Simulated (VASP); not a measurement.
# Gap of InP, level by level, part 2 of 8

Wanted: bands and gap of InP from one functional after another. LASPH is on for some levels and off for others; the table marks which. The start is a cell from a database of measured crystal structures.

VASP 6.6.1, plane waves and PAW; the level of theory is named at each step.

Still holding for the runs below: Spin-orbit coupling is off here; it can split and shift levels that hold much weight on In by tenths of an eV or more.

So far, least gap on mesh and path (eV): step 2 (bands, level LDA, k 4×4×4) 0.469.

## 3. Bands with PBE, k 4×4×4

This step: PBE; plane waves and PAW (In_d, P) (VASP 6.6.1).

PBE, the usual starting point, adds the gradient of the density.

Input file INCAR:

```
SYSTEM = InP
PREC = Accurate
ENCUT = 400
EDIFF = 1E-06
NELM = 100
ISMEAR = 0
SIGMA = 0.02
LREAL = .FALSE.
ALGO = Normal
GGA = PE
NBANDS = 21
LORBIT = 11
LWAVE = .FALSE.
LCHARG = .FALSE.
KPAR = 4
```

Input file POSCAR:

```
InP
1.0
    0.0000000000      2.9343500000      2.9343500000
    2.9343500000      0.0000000000      2.9343500000
    2.9343500000      2.9343500000      0.0000000000
In P
1 1
Direct
    0.0000000000      0.0000000000      0.0000000000
    0.2500000000      0.2500000000      0.2500000000
```

Input file KPOINTS:

```
Automatic mesh
0
Gamma
4 4 4
0 0 0
```

Input file KPOINTS_OPT:

```
Line mode
16
Line-mode
Reciprocal
  0.00000000   0.00000000   0.00000000 GAMMA
  0.50000000   0.00000000   0.50000000 X

  0.50000000   0.00000000   0.50000000 X
  0.50000000   0.25000000   0.75000000 W

  0.50000000   0.25000000   0.75000000 W
  0.37500000   0.37500000   0.75000000 K

  0.37500000   0.37500000   0.75000000 K
  0.00000000   0.00000000   0.00000000 GAMMA

  0.00000000   0.00000000   0.00000000 GAMMA
  0.50000000   0.50000000   0.50000000 L

  0.50000000   0.50000000   0.50000000 L
  0.62500000   0.25000000   0.62500000 U

  0.62500000   0.25000000   0.62500000 U
  0.50000000   0.25000000   0.75000000 W

  0.50000000   0.25000000   0.75000000 W
  0.50000000   0.50000000   0.50000000 L

  0.50000000   0.50000000   0.50000000 L
  0.37500000   0.37500000   0.75000000 K

  0.62500000   0.25000000   0.62500000 U
  0.50000000   0.00000000   0.50000000 X
```

Potentials, in the order of the species: In_d and P (PBE family, release 64).

Run with:

```sh
$ mpirun -np 4 vasp_std
```

Numbers of over 12 decimals in the logs are rounded to 6 here.

What it wrote:

```text
[banner, memory and clock lines left out]
running    4 mpi-ranks, on    1 nodes
 distrk:  each k-point on    1 cores,    4 groups
 distr:  one band on    1 cores,    1 groups

 POSCAR found type information on POSCAR InP
 POSCAR found :  2 types and       2 ions
 LDA part: xc-table for (Slater+PW92), standard interpolation
 POSCAR, INCAR and KPOINTS ok, starting setup
 FFT: planning ... GRIDC
 FFT: planning ... GRID_SOFT
 FFT: planning ... GRID
 WAVECAR not read
 entering main loop
       N       E                     dE             d eps       ncg     rms          rms(c)
DAV:   1     0.118581722308E+03    0.11858E+03   -0.64663E+03   341   0.767E+02
DAV:   2     0.639520831893E+00   -0.11794E+03   -0.11048E+03   351   0.236E+02
DAV:   3    -0.848533766125E+01   -0.91249E+01   -0.90393E+01   409   0.672E+01
DAV:   4    -0.871762304557E+01   -0.23229E+00   -0.23207E+00   386   0.104E+01
DAV:   5    -0.872948147170E+01   -0.11858E-01   -0.11858E-01   505   0.223E+00    0.569E+00
DAV:   6    -0.830646292471E+01    0.42302E+00   -0.42234E-01   524   0.100E+01    0.335E+00
DAV:   7    -0.827312474628E+01    0.33338E-01   -0.12534E-01   499   0.244E+00    0.128E+00
DAV:   8    -0.827446555036E+01   -0.13408E-02   -0.16734E-02   402   0.113E+00    0.316E-01
DAV:   9    -0.827517901230E+01   -0.71346E-03   -0.11404E-03   409   0.246E-01    0.145E-01
DAV:  10    -0.827539792110E+01   -0.21891E-03   -0.23536E-04   444   0.199E-01    0.813E-02
DAV:  11    -0.827549451425E+01   -0.96593E-04   -0.14451E-04   356   0.965E-02    0.389E-02
DAV:  12    -0.827549294215E+01    0.15721E-05   -0.72444E-06   409   0.206E-02    0.950E-03
DAV:  13    -0.827549358313E+01   -0.64098E-06   -0.17856E-06   378   0.601E-03
   1 F= -.82754936E+01 E0= -.82754936E+01  d E =-.131694E-38
 Start KPOINTS_OPT (optional k-point list driver)
k-point batch [1-8\160]
       N       E                     dE             ncg
DAV:   1     0.453744743429E+03   -0.99039E+02      349
DAV:   2    -0.525171177912E+03   -0.97892E+03      361
DAV:   3    -0.603582655620E+03   -0.78411E+02      371
DAV:   4    -0.605825734185E+03   -0.22431E+01      411
DAV:   5    -0.605931704981E+03   -0.10597E+00      487
DAV:   6    -0.605933784980E+03   -0.20800E-02      443
DAV:   7    -0.605933824890E+03   -0.39910E-04      472
DAV:   8    -0.605933825532E+03   -0.64197E-06      363
[...]
k-point batch [153-160\160]
       N       E                     dE             ncg
DAV:   1     0.313303328103E+03   -0.40927E+04      341
DAV:   2    -0.620205458554E+03   -0.93351E+03      372
DAV:   3    -0.697373723394E+03   -0.77168E+02      433
DAV:   4    -0.699418758017E+03   -0.20450E+01      399
DAV:   5    -0.699522273586E+03   -0.10352E+00      518
DAV:   6    -0.699524146215E+03   -0.18726E-02      412
DAV:   7    -0.699524195966E+03   -0.49751E-04      513
DAV:   8    -0.699524196734E+03   -0.76799E-06      324
```

Run time: 8.2 s. Hardware: 4 MPI ranks of Intel Xeon 6975P-C (Granite Rapids), shared host; peak memory 0.57 GiB.

Parts of OUTCAR (step 3):

```text
The static configuration has the point symmetry T_d .

 Found      8 irreducible k-points:

   NELECT =      18.0000    total number of electrons

 E-fermi :   5.3727

 k-point     1 :       0.0000    0.0000    0.0000
  band No.  band energies     occupation
    ...
      5      -8.8876      2.00000
      6      -6.3048      2.00000
      7       5.1916      2.00000
      8       5.1916      2.00000
      9       5.1916      2.00000
     10       5.8679      0.00000
     11       9.2513      0.00000
     12       9.2513      0.00000
     13       9.2513      0.00000
     14      13.7379      0.00000
    ...

 k-point     2 :       0.2500    0.0000    0.0000
  band No.  band energies     occupation
    ...
      5      -8.8848      2.00000
      6      -5.6317      2.00000
      7       1.7455      2.00000
      8       4.6341      2.00000
      9       4.6341      2.00000
     10       6.9562      0.00000
     11       9.9521      0.00000
     12       9.9521      0.00000
     13      10.4920      0.00000
     14      13.7514      0.00000
    ...

  Total        1.0030934      1.0030934      1.0030934     -0.0000000      0.0000000     -0.0000000
  in kB       31.8043271     31.8043271     31.8043271     -0.0000000      0.0000000     -0.0000000
  external PRESSURE =      31.8043271 kB  Pullay stress =       0.0000000 kB

  FREE ENERGIE OF THE ION-ELECTRON SYSTEM (eV)
  ---------------------------------------------------
  free  energy   TOTEN  =        -8.2754935831 eV

  energy  without entropy=       -8.2754935831  energy(sigma->0) =       -8.27549358

 total charge
# of ion       s       p       d       tot
------------------------------------------
    1        0.816   0.769   9.902  11.487
    2        1.019   1.514   0.000   2.533
--------------------------------------------------
tot          1.835   2.283   9.902  14.020

[... 9 parts as in an earlier step ...]

[... 5 further parts left out ...]
```

At this level the cell is under a pressure of 3.2 GPa, so at these settings it is away from equilibrium.

This step gave:

```
free energy (TOTEN)               : -8.275 eV
Fermi energy                      : 5.373 eV
pressure                          : 3.180 GPa
least gap on mesh and path        : 0.6763 eV
least direct gap on mesh and path : 0.6763 eV
```

The electronic bands at the labelled points (eV, zero at the valence-band top; v1 is the highest filled band, c1 the lowest empty one):

```csv
point,v3,v2,v1,c1,c2,c3,c4
Γ,0.00,0.00,0.00,0.68,4.06,4.06,4.06
0.53 of the way,-3.57,-1.52,-1.52,2.36,3.09,6.59,6.59
X,-5.76,-2.32,-2.32,1.74,2.25,9.19,9.55
0.47 of the way,-5.70,-2.62,-2.61,2.56,2.99,7.80,7.85
W,-5.61,-2.95,-2.91,4.27,4.35,5.53,6.20
0.47 of the way,-5.61,-3.19,-2.41,3.20,4.40,6.28,6.84
K,-5.61,-3.30,-1.94,2.34,4.37,7.48,7.53
0.47 of the way,-4.02,-2.19,-0.65,2.87,4.82,5.08,5.14
Γ,0.00,0.00,0.00,0.68,4.06,4.06,4.06
0.47 of the way,-3.20,-0.51,-0.51,1.79,4.72,4.72,5.11
L,-5.73,-0.97,-0.97,1.47,4.78,4.78,7.08
0.53 of the way,-5.56,-2.61,-1.42,2.67,4.53,5.87,6.88
U,-5.61,-3.30,-1.94,2.34,4.37,7.48,7.53
0.47 of the way,-5.61,-3.22,-2.32,3.02,4.39,6.45,6.97
W,-5.61,-2.95,-2.91,4.27,4.35,5.53,6.20
0.47 of the way,-5.53,-2.80,-1.72,3.25,4.16,5.86,7.31
L,-5.73,-0.97,-0.97,1.47,4.78,4.78,7.08
0.53 of the way,-5.56,-2.61,-1.42,2.67,4.53,5.87,6.88
K,-5.61,-3.30,-1.94,2.34,4.37,7.48,7.53
jump to U,-5.61,-3.30,-1.94,2.34,4.37,7.48,7.53
0.47 of the way,-5.71,-2.79,-2.21,2.04,2.94,8.31,8.59
X,-5.76,-2.32,-2.32,1.74,2.25,9.19,9.55
```

Of the projections kept (In, P), the largest for each band there, as a share of the weight inside these atoms' spheres; weight between the spheres isn't counted:

| point | v3 | v2 | v1 | c1 | c2 | c3 | c4 |
| --- | --- | --- | --- | --- | --- | --- | --- |
| Γ | P 0.75 | P 0.75 | P 0.75 | In 0.50 | In 0.96 | In 0.96 | In 0.96 |
| X | In 0.76 | P 0.60 | P 0.60 | In 0.75 | In 0.72 | P 0.81 | In 0.59 |
| W | In 0.77 | P 0.59 | P 0.54 | P 0.64 | P 0.53 | In 0.76 | In 0.92 |
| K | In 0.75 | P 0.55 | P 0.61 | In 0.72 | P 0.53 | In 0.63 | In 0.52 |
| Γ | P 0.75 | P 0.75 | P 0.75 | In 0.50 | In 0.96 | In 0.96 | In 0.96 |
| L | In 0.66 | P 0.66 | P 0.66 | In 0.65 | In 0.86 | In 0.86 | P 0.72 |

The electronic bands as a text plot (rows in eV, shown from -5.8 to 6.7 only):

```
    6.4 |    +       +++  +            +     +  +++         +
    5.9 |   +        +     +                     +  ++     +
    5.4 |             +     ++++      +     +     ++  +   +
    4.9 |  +             ++++++      +++++++ ++        +++  +
    4.3 |++          ++++     ++++ ++      ++  +++++++++ +++ +
    3.8 |++         ++          ++++             + ++         +
    3.3 |  + +      +  +
    2.8 |   + ++   +      ++++              ++  +    +     ++  +
    2.3 |  + ++ ++++    ++    ++           +  ++      +   +  ++ +
    1.8 | +    ++++             +   +++++ +            + +     ++
    1.2 |                          +     +              +
    0.7 |+                       ++
    0.2 |*                       ***
   -0.3 |***                  ****  **
   -0.8 |   *               ** *   *  *****            ***
   -1.4 | *  *            **  * *          ***       *** ***
   -1.9 |  *  **        **          *         **    * *   * ***
   -2.4 |   *   ****   *     * *            *   *  * *     *   **
   -2.9 |           ***    ** *      *       *   ** *       * **
   -3.4 |    *         ****           *       ***  *         *
   -3.9 |     *              *
   -4.5 |                              *
   -5.0 |      *           **
   -5.5 |       ***********             *************************
         Γ       X    W  K        Γ      L     U  W     L   K|U X
```

The gap is 0.68 eV, direct at Γ. Against LDA that is +0.21 eV; the cost is about the same.

## 4. Bands with r2SCAN, k 4×4×4

This step: r2SCAN; plane waves and PAW (In_d, P) (VASP 6.6.1).

r2SCAN adds the kinetic-energy density, costs more than a GGA and is run with LASPH.

Edit INCAR of step 3 so:

```diff
@@ -9,3 +9,4 @@
 ALGO = Normal
-GGA = PE
+METAGGA = R2SCAN
+LASPH = .TRUE.
 NBANDS = 21
```

POSCAR is that of step 3.

KPOINTS is that of step 3.

KPOINTS_OPT is that of step 3.

Run with:

```sh
$ mpirun -np 4 vasp_std
```

What it wrote:

```text
[banner, memory and clock lines left out]
running    4 mpi-ranks, on    1 nodes
[...]
[... a notice as in an earlier step ...]

 LDA part: xc-table for (None), standard interpolation
 POSCAR, INCAR and KPOINTS ok, starting setup
[...]
entering main loop
       N       E                     dE             d eps       ncg     rms          rms(c)
DAV:   1     0.943014446124E+02    0.94301E+02   -0.65849E+03   341   0.784E+02
DAV:   2    -0.261795355990E+02   -0.12048E+03   -0.11288E+03   351   0.241E+02
DAV:   3    -0.355544579013E+02   -0.93749E+01   -0.92874E+01   404   0.692E+01
DAV:   4    -0.357980405102E+02   -0.24358E+00   -0.24333E+00   404   0.107E+01
[...]
DAV:  11    -0.321932889327E+02   -0.24059E-04   -0.22080E-05   483   0.279E-02    0.118E-01
DAV:  12    -0.321932980092E+02   -0.90765E-05   -0.39700E-05   371   0.697E-02    0.856E-02
DAV:  13    -0.321932982314E+02   -0.22211E-06   -0.15828E-06   419   0.780E-03
   1 F= -.32193298E+02 E0= -.32193298E+02  d E =-.110786E-22
 Start KPOINTS_OPT (optional k-point list driver)
k-point batch [1-8\160]
       N       E                     dE             ncg
DAV:   1     0.417563489363E+03   -0.13522E+03      349
DAV:   2    -0.590811769427E+03   -0.10084E+04      361
DAV:   3    -0.673546962599E+03   -0.82735E+02      366
DAV:   4    -0.675940312115E+03   -0.23933E+01      435
DAV:   5    -0.676059849254E+03   -0.11954E+00      498
DAV:   6    -0.676061694468E+03   -0.18452E-02      446
DAV:   7    -0.676061746966E+03   -0.52498E-04      509
DAV:   8    -0.676061747279E+03   -0.31287E-06      307
[...]
k-point batch [153-160\160]
       N       E                     dE             ncg
DAV:   1     0.270939441279E+03   -0.41350E+04      341
DAV:   2    -0.690489888833E+03   -0.96143E+03      362
DAV:   3    -0.770752577792E+03   -0.80263E+02      417
DAV:   4    -0.773036267904E+03   -0.22837E+01      399
DAV:   5    -0.773161915681E+03   -0.12565E+00      521
DAV:   6    -0.773163308397E+03   -0.13927E-02      409
DAV:   7    -0.773163371903E+03   -0.63506E-04      540
DAV:   8    -0.773163372421E+03   -0.51870E-06      335
```

Elapsed: 30 s, on 4 MPI ranks; peak memory 0.6 GiB; 1.9 min of CPU time.

OUTCAR, selected parts (step 4):

```text
  Total        0.4769197      0.4769197      0.4769197     -0.0000000      0.0000000      0.0000000
  in kB       15.1213345     15.1213345     15.1213345     -0.0000000      0.0000000      0.0000000
  external PRESSURE =      15.1213345 kB  Pullay stress =       0.0000000 kB

 POSITION                                       TOTAL-FORCE (eV/Angst)
 -----------------------------------------------------------------------------------
      0.00000      0.00000      0.00000        -0.000000      0.000000     -0.000000
      1.46717      1.46717      1.46717         0.000000     -0.000000      0.000000
 -----------------------------------------------------------------------------------
    total drift:                                0.000002      0.000002      0.000002

  FREE ENERGIE OF THE ION-ELECTRON SYSTEM (eV)
  ---------------------------------------------------
  free  energy   TOTEN  =       -32.1932982314 eV

  energy  without entropy=      -32.1932982314  energy(sigma->0) =      -32.19329823

[... 2 parts as in an earlier step ...]

[... 1 further part left out ...]
[key lines of the parts left out:]
E-fermi :   5.1413
```

The PAW data sets were made with PBE, which is usual practice but a small mismatch for other functionals.

The electronic bands at the labelled points (eV, zero at the valence-band top; v1 is the highest filled band, c1 the lowest empty one):

| point | v3 | v2 | v1 | c1 | c2 | c3 | c4 |
| --- | --- | --- | --- | --- | --- | --- | --- |
| Γ | 0.00 | 0.00 | 0.00 | 1.14 | 4.42 | 4.42 | 4.42 |
| 0.53 of the way | -3.60 | -1.57 | -1.57 | 2.64 | 3.46 | 7.07 | 7.07 |
| X | -5.88 | -2.41 | -2.41 | 1.98 | 2.53 | 9.86 | 10.27 |
| 0.47 of the way | -5.81 | -2.71 | -2.70 | 2.82 | 3.30 | 8.35 | 8.39 |
| W | -5.72 | -3.05 | -3.00 | 4.56 | 4.78 | 6.01 | 6.57 |
| 0.47 of the way | -5.72 | -3.30 | -2.49 | 3.51 | 4.77 | 6.75 | 7.28 |
| K | -5.73 | -3.41 | -2.01 | 2.62 | 4.73 | 7.99 | 8.01 |
| 0.47 of the way | -4.08 | -2.25 | -0.68 | 3.28 | 5.20 | 5.47 | 5.52 |
| Γ | 0.00 | 0.00 | 0.00 | 1.14 | 4.42 | 4.42 | 4.42 |
| 0.47 of the way | -3.23 | -0.52 | -0.52 | 2.18 | 5.10 | 5.10 | 5.53 |
| L | -5.88 | -1.01 | -1.01 | 1.84 | 5.13 | 5.13 | 7.52 |
| 0.53 of the way | -5.69 | -2.68 | -1.47 | 3.02 | 4.90 | 6.28 | 7.35 |
| U | -5.73 | -3.41 | -2.01 | 2.62 | 4.73 | 7.99 | 8.01 |
| 0.47 of the way | -5.72 | -3.32 | -2.40 | 3.32 | 4.77 | 6.92 | 7.42 |
| W | -5.72 | -3.05 | -3.00 | 4.56 | 4.78 | 6.01 | 6.57 |
| 0.47 of the way | -5.66 | -2.87 | -1.77 | 3.63 | 4.47 | 6.31 | 7.76 |
| L | -5.88 | -1.01 | -1.01 | 1.84 | 5.13 | 5.13 | 7.52 |
| 0.53 of the way | -5.69 | -2.68 | -1.47 | 3.02 | 4.90 | 6.28 | 7.35 |
| K | -5.73 | -3.41 | -2.01 | 2.62 | 4.73 | 7.99 | 8.01 |
| jump to U | -5.73 | -3.41 | -2.01 | 2.62 | 4.73 | 7.99 | 8.01 |
| 0.47 of the way | -5.83 | -2.88 | -2.29 | 2.30 | 3.24 | 8.89 | 9.19 |
| X | -5.88 | -2.41 | -2.41 | 1.98 | 2.53 | 9.86 | 10.27 |

Of the projections kept (In, P), the largest for each band there, as a share of the weight inside these atoms' spheres; weight between the spheres isn't counted:

```csv
point,v3,v2,v1,c1,c2,c3,c4
Γ,P 0.74,P 0.74,P 0.74,In 0.50,In 0.96,In 0.96,In 0.96
X,In 0.75,P 0.59,P 0.59,In 0.76,In 0.74,P 0.81,In 0.61
W,In 0.76,P 0.58,P 0.53,P 0.62,P 0.51,In 0.76,In 0.92
K,In 0.74,P 0.55,P 0.60,In 0.74,P 0.52,In 0.64,In 0.51
Γ,P 0.74,P 0.74,P 0.74,In 0.50,In 0.96,In 0.96,In 0.96
L,In 0.66,P 0.65,P 0.65,In 0.66,In 0.87,In 0.87,P 0.71
```

The electronic bands as a text plot (rows in eV, shown from -5.9 to 7.1 only):

```
    6.9 |    +       +++  +            +     +  ++          +
    6.3 |   +        ++    +                     ++ ++     +
    5.8 |                 + ++++      +     +     ++  +   +
    5.2 |  +             + ++++ +    +++++++ ++        +++  +
    4.7 |++          ++++     ++++ ++      ++  +++++++++ +++ +
    4.2 |++         +++         +++              + ++         +
    3.6 |  +++      +  +    +                        +
    3.1 |   + ++   +      ++ ++             ++  +     +    ++  +
    2.5 |  + ++ ++++    ++     +           +  ++       +  +  ++ +
    2.0 | +    ++++             +   +++++++             ++     ++
    1.4 |+                       + +
    0.9 |                         +
    0.4 |
   -0.2 |**                   ********
   -0.7 |  *                 *     *  ***
   -1.3 | * *              ** ***        ****         ******
   -1.8 |  * **          **         *      * ***     *    * **
   -2.4 |   *  ****    **    * *            *   *  ** *       ***
   -2.9 |          ****    ** *      *       *   **  *     *   *
   -3.4 |    *         ****                   **** **       ***
   -4.0 |     *              *        *
   -4.5 |                              *
   -5.1 |      *           **
   -5.6 |       ***********             *************************
         Γ       X    W  K        Γ      L     U  W     L   K|U X
```

The gap is 1.14 eV, direct at Γ. Against LDA that is +0.67 eV; this run took 3.8 times the core time.

(Part 2 of 8 ends here.)

[Lines on the potential files, build, host, timing and source positions are cut from VASP's logs without a mark.]

[Logs are printed without paths, hosts, clocks, repeated set-up lines and the standing remarks that a program may print on its own settings, such as how far it seeks lower states.]

[Hosts, paths, dates, database ids (printed as entryN), source tags and the programs' standing remarks are cut or masked in the printed files.]

[A measured line is paired with the nearest computed mode of its activity, which favours agreement.]

[In band tables of VASP the shares of atoms and orbitals are scaled to a sum of 1 inside the atoms' spheres.]
